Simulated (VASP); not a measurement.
A convergence study with VASP on NaH (rock salt): one setting is varied, all else stays as given below, so the limit is that of these other settings.

```xyz
2
Lattice="0.0000 2.4400 2.4400 2.4400 0.0000 2.4400 2.4400 2.4400 0.0000" Properties=species:S:1:pos:R:3 pbc="T T T"
Na     0.0000     0.0000     0.0000
H      2.4400     2.4400     2.4400
```

Method: PBE GGA, VASP's PBE PAW potentials (set 64) (plane waves; VASP). The tightest run used: 550 eV cut-off, 18×18×18 Γ-centred mesh, Gaussian smearing of 0.050 eV, potentials Na_pv H.

The reference is 18×18×18 mesh, which took about 60 core-seconds. Times come from single runs on busy shared machines, so they are rough: good to a factor of about 2.

Problem. Of the settings 1×1×1 mesh; 2×2×2 mesh; 3×3×3 mesh; 4×4×4 mesh; 5×5×5 mesh; 6×6×6 mesh; 7×7×7 mesh; 8×8×8 mesh; 9×9×9 mesh; 10×10×10 mesh; 11×11×11 mesh; 12×12×12 mesh; 13×13×13 mesh; 14×14×14 mesh; 15×15×15 mesh; 16×16×16 mesh; 17×17×17 mesh; 18×18×18 mesh, which is the lowest that keeps the difference from the reference in E (eV/atom) within 0.005 from there on, and what does it cost?

Solution. 4×4×4 mesh; its cost over the reference is about 1/5.
```csv
setting,difference in E (eV/atom),cost over the reference
1×1×1 mesh,2.2180,about 1/5
2×2×2 mesh,0.1657,about 1/5
3×3×3 mesh,0.0072,about 1/5
4×4×4 mesh,0.0000,about 1/5
5×5×5 mesh,0.0001,about 1/4
6×6×6 mesh,0.0000,about 1/3
7×7×7 mesh,0.0000,about 1/3
8×8×8 mesh,0.0000,about 1/3
9×9×9 mesh,0.0000,about 1/2
10×10×10 mesh,0.0000,about 1/2
11×11×11 mesh,0.0000,about 1/2
12×12×12 mesh,0.0000,within a factor of 2
13×13×13 mesh,0.0000,within a factor of 2
14×14×14 mesh,0.0000,within a factor of 2
15×15×15 mesh,0.0000,within a factor of 2
16×16×16 mesh,0.0000,within a factor of 2
17×17×17 mesh,0.0000,within a factor of 2
18×18×18 mesh,0.0000,reference
```

Left out are rungs that failed or repeat a setting and relaxations that didn't move; long series are thinned to 24 rows.

The compound is NaH in the rock salt structure. The cell was not relaxed at this level.
